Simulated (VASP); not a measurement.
# NbCd4Si3P8 (a cell with a defect) in VASP: notebook

Aim: see how the results for NbCd4Si3P8 (a cell with a defect) move with the level of theory and the settings. Levels: PBEsol, PBEsol+D3(BJ). Tasks: single point.

Everything below comes from runs of VASP 6.6.1. Logs are shortened: lines on timing, memory, paths and dates and some standing lists are left out, and cuts for length are marked.

### 1 The cell of the first run

The cell holds a defect, 16 atoms: a = 5.645 Å, b = 5.645 Å, c = 10.501 Å, α = 90.00°, β = 90.00°, γ = 90.00°.

### 2 Single point, PBEsol

Contents of INCAR:

```
SYSTEM = NbCd4Si3P8
PREC     = Accurate       ! precision mode
ENCUT    = 520            ! plane-wave cutoff, eV
EDIFF    = 1E-6           ! SCF threshold, eV
ISMEAR   = -1             ! smearing method
SIGMA    = 0.05           ! smearing width, eV
LREAL    = Auto         
LASPH    = .True.         ! aspherical terms in the spheres
NELM     = 60             ! most SCF steps
ALGO     = Normal         ! electronic algorithm
ISIF     = 2              ! what is computed and relaxed
LWAVE    = .False.        ! write WAVECAR
LCHARG   = .True.         ! write CHGCAR
GGA      = PS             ! functional
LELF     = .True.         ! ELF
LVHAR    = .True.       
NELECT   = 112.0        
NBANDS   = 70             ! bands
```

Contents of KPOINTS:

```
Automatic mesh
0
Gamma
  2 2 1
  0 0 0
```

Contents of POSCAR:

```
NbCd4Si3P8
1.0
    5.6447280000     -0.0000310000     -0.0000140000
   -0.0000310000      5.6447280000     -0.0000140000
   -0.0000250000     -0.0000250000     10.5006290000
Cd Si Nb P
4 3 1 8
Direct
    0.0032950000      0.9950640000      0.9998600000
    0.9994530000      0.4989260000      0.2504560000
    0.4979680000      0.0085670000      0.7533400000
    0.4966080000      0.4969430000      0.4981510000
    0.9970570000      0.9981560000      0.5029560000
    0.4992830000      0.5050020000      0.9982920000
    0.0017830000      0.4995770000      0.7509490000
    0.4942780000      0.0023890000      0.2498130000
    0.2930270000      0.2528220000      0.1248590000
    0.2049280000      0.2506800000      0.6235570000
    0.7068770000      0.7480330000      0.1225890000
    0.7519870000      0.1988120000      0.3724900000
    0.2556300000      0.7880860000      0.3761470000
    0.2591950000      0.7041760000      0.8762830000
    0.7907480000      0.7505390000      0.6245090000
    0.7494650000      0.2909670000      0.8771100000
```

Potentials or basis: VASP PAW PBE potentials, release 64 (Cd, Si, Nb_sv, P).

Command:

```bash
> cat potpaw_PBE.64/Cd/POTCAR potpaw_PBE.64/Si/POTCAR potpaw_PBE.64/Nb_sv/POTCAR potpaw_PBE.64/P/POTCAR > POTCAR
> mpirun -np 1 vasp_std > vasp.out
```

OUTCAR:

```text
SYSTEM = NbCd4Si3P8
   PREC = Accurate
   ENCUT = 520
   EDIFF = 1E-6
   ISMEAR = -1
   LREAL = Auto
   LASPH = .True.
   NELM = 60
   ISIF = 2
   GGA = PS
   NELECT = 112.0

 ion  position               nearest neighbor table
   1  0.003  0.995  1.000-  11 2.53  14 2.54  16 2.55   9 2.55
   2  0.999  0.499  0.250-   9 2.53  12 2.54  13 2.55  11 2.55
   3  0.498  0.009  0.753-  16 2.50  14 2.54  10 2.54  15 2.59
   4  0.497  0.497  0.498-  13 2.49  10 2.53  15 2.56  12 2.58
   5  0.997  0.998  0.503-  15 2.22  10 2.24  12 2.25  13 2.30
   6  0.499  0.505  0.998-  14 2.18  11 2.23  16 2.25   9 2.27
[... 8 lines left out ...]
  15  0.791  0.751  0.625-   5 2.22   7 2.28   4 2.56   3 2.59
  16  0.749  0.291  0.877-   6 2.25   7 2.27   3 2.50   1 2.55

  LATTYP: Found a base centered orthorhombic cell.
 ALAT       =     7.9828070529
 B/A-ratio  =     1.0000109838
 C/A-ratio  =     1.3154055873

  Lattice vectors:

 A1 = (  -5.6447280000,   0.0000310000,   0.0000140000)
 A2 = (   0.0000310000,  -5.6447280000,   0.0000140000)
 A3 = (  -0.0000250000,  -0.0000250000,  10.5006290000)

Analysis of symmetry for initial positions (statically):
=====================================================================
 Subroutine PRICEL returns:
 Original cell was already a primitive cell.

 Routine SETGRP: Setting up the symmetry group for a
 base centered orthorhombic supercell.

 Subroutine GETGRP returns: Found  1 space group operations
 (whereof  1 operations were pure point group operations)
 out of a pool of  8 trial point group operations.

The static configuration has the point symmetry C_1 .

Analysis of symmetry for dynamics (positions and initial velocities):
=====================================================================
 Subroutine PRICEL returns:
 Original cell was already a primitive cell.

 Routine SETGRP: Setting up the symmetry group for a
 base centered orthorhombic supercell.

 Subroutine GETGRP returns: Found  1 space group operations
 (whereof  1 operations were pure point group operations)
 out of a pool of  8 trial point group operations.

The dynamic configuration has the point symmetry C_1 .

 Subroutine INISYM returns: Found  1 space group operations
 (whereof  1 operations are pure point group operations),
 and found     1 'primitive' translations

----------------------------------------------------------------------------------------

                                     Primitive cell

  volume of cell :     334.5811

  direct lattice vectors                    reciprocal lattice vectors
     5.644728000 -0.000031000 -0.000014000     0.177156455  0.000000973  0.000000422
    -0.000031000  5.644728000 -0.000014000     0.000000973  0.177156455  0.000000422
    -0.000025000 -0.000025000 10.500629000     0.000000236  0.000000236  0.095232390

  length of vectors
     5.644728000  5.644728000 10.500629000     0.177156455  0.177156455  0.095232390

  position of ions in fractional coordinates (direct lattice)
     0.003295000  0.995064000  0.999860000
     0.999453000  0.498926000  0.250456000
     0.497968000  0.008567000  0.753340000
     0.496608000  0.496943000  0.498151000
     0.997057000  0.998156000  0.502956000
     0.499283000  0.505002000  0.998292000
[... 8 lines left out ...]
     0.790748000  0.750539000  0.624509000
     0.749465000  0.290967000  0.877110000

  ion indices of the primitive-cell ions
   primitive index   ion index
                 1           1
                 2           2
                 3           3
                 4           4
                 5           5
                 6           6
[... 8 lines left out ...]
                15          15
                16          16

----------------------------------------------------------------------------------------

 KPOINTS: Automatic mesh

Automatic generation of k-mesh.
 Grid dimensions read from file:
 generate k-points for:    2    2    1

 Generating k-lattice:

  Cartesian coordinates                     Fractional coordinates (reciprocal lattice)
     0.088578227  0.000000486  0.000000211     0.500000000 -0.000000000 -0.000000000
     0.000000486  0.088578227  0.000000211    -0.000000000  0.500000000 -0.000000000
     0.000000236  0.000000236  0.095232390    -0.000000000 -0.000000000  1.000000000

  Length of vectors
     0.088578227  0.088578227  0.095232390

  Shift w.r.t. Gamma in fractional coordinates (k-lattice)
     0.000000000  0.000000000  0.000000000

 Subroutine IBZKPT returns following result:
 ===========================================

 Found      4 irreducible k-points:

 Following reciprocal coordinates:
            Coordinates               Weight
  0.000000  0.000000  0.000000      1.000000
  0.500000 -0.000000 -0.000000      1.000000
 -0.000000  0.500000 -0.000000      1.000000
  0.500000  0.500000  0.000000      1.000000
   k-points           NKPTS =      4   k-points in BZ     NKDIM =      4   number of bands    NBANDS=     70
   number of dos      NEDOS =    301   number of ions     NIONS =     16
   total plane-waves  NPLWV = 141120
   dimension x,y,z NGX =    42 NGY =   42 NGZ =   80
   dimension x,y,z NGXF=    84 NGYF=   84 NGZF=  160
   ions per type =               4   3   1   8
   NGX,Y,Z   is equivalent  to a cutoff of  12.37, 12.37, 12.67 a.u.
   NGXF,Y,Z  is equivalent  to a cutoff of  24.74, 24.74, 25.33 a.u.
 SYSTEM =  NbCd4Si3P8
   PREC   = accura    normal or accurate (medium, high low for compatibility)
   ISTART =      0    job   : 0-new  1-cont  2-samecut
   ICHARG =      2    charge: 1-file 2-atom 10-const
   ISPIN  =      1    spin polarized calculation?
   LNONCOLLINEAR =      F non collinear calculations
   LSORBIT =      F    spin-orbit coupling
   LASPH  =      T    aspherical Exc in radial PAW
   ENCUT  =  520.0 eV  38.22 Ry    6.18 a.u.  10.50 10.50 19.52*2*pi/ulx,y,z
   NELM   =     60;   NELMIN=  2; NELMDL= -5     # of ELM steps
   EDIFF  = 0.1E-05   stopping-criterion for ELM
   LREAL  =      T    real-space projection
   EDIFFG = 0.1E-04   stopping-criterion for IOM
   NSW    =      0    number of steps for IOM
   IBRION =     -1    ionic relax: 0-MD 1-quasi-New 2-CG
   NFREE  =      0    steps in history (QN), initial steepest desc. (CG)
   ISIF   =      2    stress and relaxation
   ISYM   =      2    0-nonsym 1-usesym 2-fastsym
   POTIM  = 0.5000    time-step for ionic-motion
   TEBEG  =    0.0;   TEEND  =   0.0 temperature during run
   PSTRESS=    0.0 pullay stress
   NELECT =     112.0000    total number of electrons
   NUPDOWN=      -1.0000    fix difference up-down
   EMIN   =  10.00;   EMAX   =-10.00  energy-range for DOS
   EFERMI =   0.00;   METHOD = LEGACY
   ISMEAR =    -1;   SIGMA  =   0.05  broadening in eV -4-tet -1-fermi 0-gaus
   EFERMI_NEDOS =   21; number of points for ismear=-14 and -15
   IALGO  =     38    algorithm
   IMIX   =      4    mixing-type and parameters
     AMIX     =   0.40;   BMIX     =  1.00
     AMIX_MAG =   1.60;   BMIX_MAG =  1.00
  volume/ion in A,a.u.               =      20.91       141.12
  Fermi-wavevector in a.u.,A,eV,Ry     =   1.136703  2.148057 17.580006  1.292094
  Thomas-Fermi vector in A             =   2.273408
   LORBIT       =      0    0 simple, 1 ext, 2 COOP (PROOUT), +10 PAW based schemes
   GGA     = PS    functional components
   LHFCALC =     F    Hartree Fock is set to
   AEXX    =    0.0000 exact exchange contribution
   IVDW    =     0    specifies the selected vdW correction
   LEPSILON=     F    determine dielectric tensor
   LRPA    =     F    only Hartree local field effects (RPA)
 non-spin polarized calculation
  energy-cutoff  :      520.00
  volume of cell :      334.58
 maximum number of plane-waves:      9067
 NGX is ok and might be reduce to    42
   NGX = 21   NGY = 21   NGZ = 39

 number of electron     112.0000002 magnetization

 Free energy of the ion-electron system (eV)
  ---------------------------------------------------
  ext. energy  EPLUGINS =         0.00000000
  ---------------------------------------------------
  free energy    TOTEN  =       -84.93544095 eV

  energy without entropy =      -84.93073113  energy(sigma->0) =      -84.93308604

 E-fermi :   4.1359     XC(G=0):  -9.9355

 val. band max:        3.8773253040   @ k =  -0.0000   0.5000  -0.0000
 cond. band min:       4.3614042923   @ k =   0.0000   0.0000   0.0000
 fundamental gap:      0.4840789883
 Fermi energy:         4.1359235304

 k-point     1 :       0.0000    0.0000    0.0000
  band No.  band energies     occupation
      1     -50.2938      2.00000
      2     -26.5939      2.00000
      3     -26.5728      2.00000
      4     -26.5169      2.00000
      5      -8.2392      2.00000
      6      -7.5228      2.00000
[... 60 lines left out ...]
     67       7.7058      0.00000
     68       7.7680      0.00000

 k-point     2 :       0.5000   -0.0000   -0.0000
  band No.  band energies     occupation
      1     -50.2938      2.00000
      2     -26.5942      2.00000
      3     -26.5729      2.00000
      4     -26.5169      2.00000
      5      -7.7776      2.00000
      6      -7.5459      2.00000
[... 60 lines left out ...]
     67       8.5194      0.00000
     68       8.8297      0.00000

 k-point     3 :      -0.0000    0.5000   -0.0000
  band No.  band energies     occupation
      1     -50.2938      2.00000
      2     -26.5940      2.00000
      3     -26.5730      2.00000
      4     -26.5169      2.00000
      5      -7.8412      2.00000
      6      -7.4449      2.00000
[... 60 lines left out ...]
     67       8.4660      0.00000
     68       8.8088      0.00000

 k-point     4 :       0.5000    0.5000    0.0000
  band No.  band energies     occupation
      1     -50.2938      2.00000
      2     -26.5942      2.00000
      3     -26.5731      2.00000
      4     -26.5169      2.00000
      5      -7.4237      2.00000
      6      -7.3156      2.00000
[... 60 lines left out ...]
     67       7.6599      0.00000
     68       8.3958      0.00000
 [bands above 68 left out]

------------------------ aborting loop because EDIFF is reached ----------------------------------------

  FORCE on cell =-STRESS in cart. coord.  units (eV):
  Direction    XX          YY          ZZ          XY          YZ          ZX
  --------------------------------------------------------------------------------------
  -------------------------------------------------------------------------------------
  Total       -0.1625705     -0.0232323     -0.6260402      0.6697128     -1.8549055      1.4587702
  in kB       -0.7784863     -0.1112506     -2.9978606      3.2069915     -8.8824141      6.9854775
  external PRESSURE =      -1.2958658 kB  Pullay stress =       0.0000000 kB

 VOLUME and BASIS-vectors are now :
 -----------------------------------------------------------------------------
  energy-cutoff  :      520.00
  volume of cell :      334.58
      direct lattice vectors                 reciprocal lattice vectors
     5.644728000 -0.000031000 -0.000014000     0.177156455  0.000000973  0.000000422
    -0.000031000  5.644728000 -0.000014000     0.000000973  0.177156455  0.000000422
    -0.000025000 -0.000025000 10.500629000     0.000000236  0.000000236  0.095232390

 POSITION                                       TOTAL-FORCE (eV/Angst)
 -----------------------------------------------------------------------------------
      0.01854      5.61684     10.49914         0.007789      0.069589     -0.299453
      5.64162      2.81626      2.62992        -0.086976      0.081066     -0.018274
      2.81087      0.04832      7.91054         0.039712     -0.179509     -0.234365
      2.80319      2.80508      5.23088         0.302884     -0.114973      0.391392
      5.62807      5.63428      5.28133         0.270239     -0.155418      0.026341
      2.81828      2.85056     10.48268         0.365973     -0.589735      0.013006
[... 8 lines left out ...]
      4.46352      4.23655      6.55772        -0.265661     -0.081967      0.326211
      4.23050      1.64238      9.21019         0.122738      0.053014     -0.033859
 -----------------------------------------------------------------------------------
    total drift:                               -0.000148      0.004343     -0.007017

  FREE ENERGIE OF THE ION-ELECTRON SYSTEM (eV)
  ---------------------------------------------------
  free  energy   TOTEN  =       -84.9354409514 eV

  energy  without entropy=      -84.9307311308  energy(sigma->0) =      -84.93308604
```

Wall time 3.8 min (1 thread of Intel Xeon 8259CL, shared host); peak memory 0.39 GiB.

What came out:

```yaml
Free_energy: -84.9354 eV
Largest_force: 2.456 eV/Å
```

Forces in eV/Å, atoms in the order of the input:
```
Cd   0.008  0.070 -0.299
Cd  -0.087  0.081 -0.018
Cd   0.040 -0.180 -0.234
Cd   0.303 -0.115  0.391
Si   0.270 -0.155  0.026
Si   0.366 -0.590  0.013
Si  -0.161  0.106  0.020
Nb   0.268 -0.607 -0.516
P   -0.756  1.673 -1.477
P    0.192 -0.212  0.162
P    0.510 -0.974 -0.643
P    1.677  0.904  1.437
P   -1.951 -0.437  1.427
P   -0.536  0.465 -0.581
P   -0.266 -0.082  0.326
P    0.123  0.053 -0.034
```

Levels at points of the mesh, in eV from the Fermi level:
```tsv
k point	band 52	band 53	band 54	band 55	band 56	band 57	band 58	band 59	band 60	band 61
(0.00, 0.00, 0.00)	-0.92	-0.90	-0.64	-0.51	-0.46	0.23	0.27	1.50	1.89	1.93
(0.50, 0.00, 0.00)	-1.25	-0.98	-0.59	-0.38	-0.27	0.85	1.58	1.71	2.31	2.42
(0.00, 0.50, 0.00)	-1.25	-0.99	-0.61	-0.40	-0.26	0.84	1.61	1.73	2.27	2.41
(0.50, 0.50, 0.00)	-0.82	-0.53	-0.49	-0.35	-0.28	1.04	1.48	1.96	2.02	2.02
```

Caveat: the k points lie up to 0.60 Å⁻¹ apart; the cell carries a net charge on a neutralising background, which shifts energy and pressure; the cell is charged against a uniform background, so pressure and absolute levels hang on convention; the PAW data sets were made with another functional, which shifts forces and pressure a little.

(Part 1 of 3 ends here.)
